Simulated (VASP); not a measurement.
# LaMg2 (Fd-3m) in VASP: notebook

Runs on LaMg2. Level: PBEsol. Tasks: single point, relaxation of cell and atoms.

Everything below comes from runs of VASP 6.6.1. Logs are shortened: lines on timing, memory, paths and dates and some standing lists are left out, and cuts for length are marked.

## (1) The cell of the first run

Symmetry: Fd-3m, No. 227, cubic system. Conventional cell: a = 8.682 Å, b = 8.682 Å, c = 8.682 Å, α = 90.00°, β = 90.00°, γ = 90.00°. Within 4.7 Å of La (site symmetry -43m) lie 12 Mg at 3.60 Å and 4 La at 3.76 Å. Within 4.0 Å of Mg (site symmetry -3m) lie 6 Mg at 3.07 Å and 6 La at 3.60 Å.

## (2) Single point, PBEsol

INCAR

```
SYSTEM = LaMg2
ALGO = Normal
EDIFF = 1E-6
ENCUT = 520
GGA = PS
ISIF = 2
ISMEAR = 0
LASPH = .True.
LCHARG = .False.
LREAL = .False.
LWAVE = .False.
NBANDS = 24
NELM = 60
PREC = Accurate
SIGMA = 0.1
```

KPOINTS

```
k-points
0
Gamma
  8 8 8
  0 0 0
```

POSCAR

```
LaMg2
1.0
    0.0000000000      4.3409779313      4.3409779313
    4.3409779313      0.0000000000      4.3409779313
    4.3409779313      4.3409779313      0.0000000000
La Mg
2 4
Direct
    0.7500000000      0.7500000000      0.7500000000
    0.5000000000      0.5000000000      0.5000000000
    0.1250000000      0.1250000000      0.1250000000
    0.6250000000      0.1250000000      0.1250000000
    0.1250000000      0.6250000000      0.1250000000
    0.1250000000      0.1250000000      0.6250000000
```

Potentials or basis: VASP PAW PBE potentials, release 64 (La, Mg).

The run is started by

```sh
$ cat potpaw_PBE.64/La/POTCAR potpaw_PBE.64/Mg/POTCAR > POTCAR
$ mpirun -np 1 vasp_std > vasp.out
```

OUTCAR:

```text
SYSTEM = LaMg2
   EDIFF = 1E-6
   ENCUT = 520
   GGA = PS
   ISIF = 2
   ISMEAR = 0
   LASPH = .True.
   LREAL = .False.
   NELM = 60
   PREC = Accurate

 ion  position               nearest neighbor table
   1  0.750  0.750  0.750-   4 3.60   5 3.60   4 3.60   6 3.60   5 3.60   6 3.60   3 3.60   3 3.60
                             3 3.60   4 3.60   5 3.60   6 3.60
   2  0.500  0.500  0.500-   5 3.60   6 3.60   4 3.60   6 3.60   4 3.60   5 3.60   3 3.60   3 3.60
                             3 3.60   4 3.60   5 3.60   6 3.60
   3  0.125  0.125  0.125-   4 3.07   5 3.07   6 3.07   6 3.07   5 3.07   4 3.07   2 3.60   1 3.60
                             2 3.60   1 3.60   2 3.60   1 3.60
   4  0.625  0.125  0.125-   3 3.07   6 3.07   5 3.07   3 3.07   5 3.07   6 3.07   1 3.60   2 3.60
                             1 3.60   2 3.60   1 3.60   2 3.60
   5  0.125  0.625  0.125-   3 3.07   6 3.07   3 3.07   4 3.07   6 3.07   4 3.07   2 3.60   1 3.60
                             2 3.60   1 3.60   1 3.60   2 3.60
   6  0.125  0.125  0.625-   3 3.07   3 3.07   4 3.07   5 3.07   5 3.07   4 3.07   2 3.60   1 3.60
                             2 3.60   1 3.60   1 3.60   2 3.60

  LATTYP: Found a face centered cubic cell.
 ALAT       =     8.6819558626

  Lattice vectors:

 A1 = (   0.0000000000,   4.3409779313,   4.3409779313)
 A2 = (   4.3409779313,   0.0000000000,   4.3409779313)
 A3 = (   4.3409779313,   4.3409779313,   0.0000000000)

Analysis of symmetry for initial positions (statically):
=====================================================================
 Subroutine PRICEL returns:
 Original cell was already a primitive cell.

 Routine SETGRP: Setting up the symmetry group for a
 face centered cubic supercell.

 Subroutine GETGRP returns: Found 48 space group operations
 (whereof 24 operations were pure point group operations)
 out of a pool of 48 trial point group operations.

The static configuration has the point symmetry T_d .
 The point group associated with its full space group is O_h .

Analysis of symmetry for dynamics (positions and initial velocities):
=====================================================================
 Subroutine PRICEL returns:
 Original cell was already a primitive cell.

 Routine SETGRP: Setting up the symmetry group for a
 face centered cubic supercell.

 Subroutine GETGRP returns: Found 48 space group operations
 (whereof 24 operations were pure point group operations)
 out of a pool of 48 trial point group operations.

The dynamic configuration has the point symmetry T_d .
 The point group associated with its full space group is O_h .

[... 112 lines left out ...]
   ISIF   =      2    stress and relaxation
   ISYM   =      2    0-nonsym 1-usesym 2-fastsym
   POTIM  = 0.5000    time-step for ionic-motion
   TEBEG  =    0.0;   TEEND  =   0.0 temperature during run
   PSTRESS=    0.0 pullay stress
   NELECT =      30.0000    total number of electrons
   NUPDOWN=      -1.0000    fix difference up-down
   EMIN   =  10.00;   EMAX   =-10.00  energy-range for DOS
   EFERMI =   0.00;   METHOD = LEGACY
   ISMEAR =     0;   SIGMA  =   0.10  broadening in eV -4-tet -1-fermi 0-gaus
   EFERMI_NEDOS =   21; number of points for ismear=-14 and -15
   IALGO  =     38    algorithm
   IMIX   =      4    mixing-type and parameters
     AMIX     =   0.40;   BMIX     =  1.00
     AMIX_MAG =   1.60;   BMIX_MAG =  1.00
  volume/ion in A,a.u.               =      27.27       184.01
  Fermi-wavevector in a.u.,A,eV,Ry     =   0.930074  1.757586 11.769561  0.865038
  Thomas-Fermi vector in A             =   2.056424
   LORBIT       =      0    0 simple, 1 ext, 2 COOP (PROOUT), +10 PAW based schemes
   GGA     = PS    functional components
   LHFCALC =     F    Hartree Fock is set to
   AEXX    =    0.0000 exact exchange contribution
   IVDW    =     0    specifies the selected vdW correction
   LEPSILON=     F    determine dielectric tensor
   LRPA    =     F    only Hartree local field effects (RPA)
 non-spin polarized calculation
 Gauss-broadening in eV      SIGMA  =   0.10
  energy-cutoff  :      520.00
  volume of cell :      163.60
 maximum number of plane-waves:      4477
 NGX is ok and might be reduce to    48
   NGX = 23   NGY = 23   NGZ = 23

 number of electron      29.9999999 magnetization

 Free energy of the ion-electron system (eV)
  ---------------------------------------------------
  ext. energy  EPLUGINS =         0.00000000
  ---------------------------------------------------
  free energy    TOTEN  =       -18.23893065 eV

  energy without entropy =      -18.20819820  energy(sigma->0) =      -18.22356443

 E-fermi :   4.8587     XC(G=0):  -9.1072

 val. band max:        4.8578925332   @ k =   0.5000   0.3750   0.1250
 cond. band min:       4.8684769271   @ k =  -0.2500   0.1250   0.0000
 fundamental gap:      0.0105843939
 Fermi energy:         4.8586997202

 k-point     1 :       0.0000    0.0000    0.0000
  band No.  band energies     occupation
      1     -28.0496      2.00000
      2     -27.9249      2.00000
      3     -11.8675      2.00000
      4     -11.8675      2.00000
      5     -11.8675      2.00000
      6     -11.5100      2.00000
[... 637 lines left out ...]
     23       6.5869      0.00000
     24       6.6098      0.00000

 [... further k-points ...]

------------------------ aborting loop because EDIFF is reached ----------------------------------------

  FORCE on cell =-STRESS in cart. coord.  units (eV):
  Direction    XX          YY          ZZ          XY          YZ          ZX
  --------------------------------------------------------------------------------------
  -------------------------------------------------------------------------------------
  Total       -0.0023024     -0.0023024     -0.0023024      0.0000000      0.0000000      0.0000000
  in kB       -0.0225470     -0.0225470     -0.0225470      0.0000000      0.0000000      0.0000000
  external PRESSURE =      -0.0225470 kB  Pullay stress =       0.0000000 kB

 VOLUME and BASIS-vectors are now :
 -----------------------------------------------------------------------------
  energy-cutoff  :      520.00
  volume of cell :      163.60
      direct lattice vectors                 reciprocal lattice vectors
     0.000000000  4.340977931  4.340977931    -0.115181419  0.115181419  0.115181419
     4.340977931  0.000000000  4.340977931     0.115181419 -0.115181419  0.115181419
     4.340977931  4.340977931  0.000000000     0.115181419  0.115181419 -0.115181419

 POSITION                                       TOTAL-FORCE (eV/Angst)
 -----------------------------------------------------------------------------------
      6.51147      6.51147      6.51147         0.000000      0.000000      0.000000
      4.34098      4.34098      4.34098        -0.000000      0.000000     -0.000000
      1.08524      1.08524      1.08524         0.000000     -0.000000      0.000000
      1.08524      3.25573      3.25573         0.000000     -0.000000      0.000000
      3.25573      1.08524      3.25573         0.000000     -0.000000      0.000000
      3.25573      3.25573      1.08524         0.000000     -0.000000      0.000000
 -----------------------------------------------------------------------------------
    total drift:                               -0.000000     -0.000000     -0.000000

  FREE ENERGIE OF THE ION-ELECTRON SYSTEM (eV)
  ---------------------------------------------------
  free  energy   TOTEN  =       -18.2389306538 eV

  energy  without entropy=      -18.2081981985  energy(sigma->0) =      -18.22356443
```

stdout:

```text
POSCAR found type information on POSCAR LaMg
 POSCAR found :  2 types and       6 ions
 scaLAPACK will be used
 -----------------------------------------------------------------------------
|                                                                             |
|                                                                             |
|     You enforced a specific xc type in the INCAR file but a different       |
|     I HOPE YOU KNOW WHAT YOU ARE DOING!                                     |
|                                                                             |
 -----------------------------------------------------------------------------

 LDA part: xc-table for (Slater+PW92), standard interpolation
 POSCAR, INCAR and KPOINTS ok, starting setup
 FFT: planning ... GRIDC
 FFT: planning ... GRID_SOFT
 FFT: planning ... GRID
 WAVECAR not read
 entering main loop
```

Run time: 99 s. Hardware: 1 thread of Intel Xeon 6975P-C (Granite Rapids), shared host; peak memory 0.39 GiB.

Results:

| Item | Value |
| --- | --- |
| Free energy | -18.2389 eV |
| Pressure | 0.0 GPa |
| Band gap on the k mesh | zero (bands 15 and 16 overlap by 1.03 eV) |

Caveat: the PAW data sets were made with another functional, which shifts forces and pressure a little; spin-orbit coupling is left out, which moves the levels of the heavy elements.

## (3) Relaxation of cell and atoms, PBEsol

This run uses another cell than the first one, of 28.27 Å³/atom.

INCAR

```
ALGO = Fast
EDIFF = 1E-6
EDIFFG = -0.005
ENCUT = 600
GGA = PS
IBRION = 2
ISIF = 3
ISMEAR = 0
LASPH = T
LCHARG = F
LREAL = F
LWAVE = F
NELM = 100
NSW = 100
PREC = Accurate
SIGMA = 0.1
```

KPOINTS

```
k-points
0
Gamma
  8 8 8
```

POSCAR, as its differences from that of step 2:

```diff
@@ -2,5 +2,5 @@
 1.0
-    0.0000000000      4.3409779313      4.3409779313
-    4.3409779313      0.0000000000      4.3409779313
-    4.3409779313      4.3409779313      0.0000000000
+    0.0000000000      4.3934993537      4.3934993537
+    4.3934993537      0.0000000000      4.3934993537
+    4.3934993537      4.3934993537      0.0000000000
 La Mg
```

Potentials or basis: VASP PAW PBE potentials, release 64 (La, Mg).

The run is started by

```sh
$ cat potpaw_PBE.64/La/POTCAR potpaw_PBE.64/Mg/POTCAR > POTCAR
$ mpirun -np 1 vasp_std > vasp.out
```

Wall time 9.3 min (1 thread of Intel Xeon 6975P-C (Granite Rapids), shared host); peak memory 0.47 GiB.

The run converged. Its results:

```
Free energy                           : -18.2396 eV
Relaxed volume                        : 27.28 Å³/atom
Relaxed cell                          : a = 6.140 Å, b = 6.140 Å, c = 6.140 Å, α = 60.00°, β = 60.00°, γ = 60.00°
Space group after relaxing (to 0.1 Å) : Fd-3m (No. 227)
Energy gained by relaxing             : 4.1 meV/atom
Ionic steps                           : 3
Pressure after relaxing               : 0.0 GPa
Band gap on the k mesh                : zero (bands 15 and 16 overlap by 1.03 eV)
```

Step by step:
```
step  energy change (eV)  largest force (eV/Å)  pressure (GPa)  volume (Å³)
   1              0.0000                0.0000           -1.29       169.61
   2             -0.0246                0.0000           -0.11       164.10
   3             -0.0248                0.0000            0.01       163.66
```

Final structure:
```
CELL_PARAMETERS angstrom
0.00000 4.34146 4.34146
4.34146 0.00000 4.34146
4.34146 4.34146 0.00000
ATOMIC_POSITIONS crystal
La 0.75000 0.75000 0.75000
La 0.50000 0.50000 0.50000
Mg 0.12500 0.12500 0.12500
Mg 0.62500 0.12500 0.12500
Mg 0.12500 0.62500 0.12500
Mg 0.12500 0.12500 0.62500
```

Levels at points of the mesh, in eV from the Fermi level:
| k point | band 13 | band 14 | band 15 | band 16 | band 17 | band 18 |
| --- | --- | --- | --- | --- | --- | --- |
| (0.00, 0.00, 0.00) | -0.88 | -0.88 | -0.88 | -0.57 | -0.57 | -0.57 |
| (0.50, 0.00, 0.00) | -0.97 | -0.35 | -0.35 | 0.05 | 0.68 | 0.68 |
| (0.50, 0.50, 0.00) | -1.21 | -1.21 | 0.36 | 0.36 | 0.64 | 0.64 |

Caveat: the PAW data sets were made with another functional, which shifts forces and pressure a little; spin-orbit coupling is left out, which moves the levels of the heavy elements.
